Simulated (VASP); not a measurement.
Given:

```
CELL_PARAMETERS angstrom
      3.14061     0.00000     0.00000
      0.00000     3.14061     0.00000
      0.00000     0.00000     3.14061
ATOMIC_POSITIONS crystal
  Sr 0.00000 0.00000 0.00000
  O  0.50000 0.50000 0.50000
```

Method: PBE GGA, VASP's PBE PAW potentials (set 64) (plane waves; VASP). Settings: 520 eV cut-off, 9×9×9 Γ-centred mesh, tetrahedra with Blöchl corrections, potentials Sr_sv O.

### Question
Predict the energy per atom (σ→0).

### Answer

```
Property                       Result
---------------------  --------------
energy per atom (σ→0)  -5.612 eV/atom
```

Total energies compare only between runs with the same potentials, cut-off and functional.

The structure was generated: SrO was put into the CsCl type type (Pm-3m), which need not be its known phase. It was relaxed first, which changed the volume by -21 %.
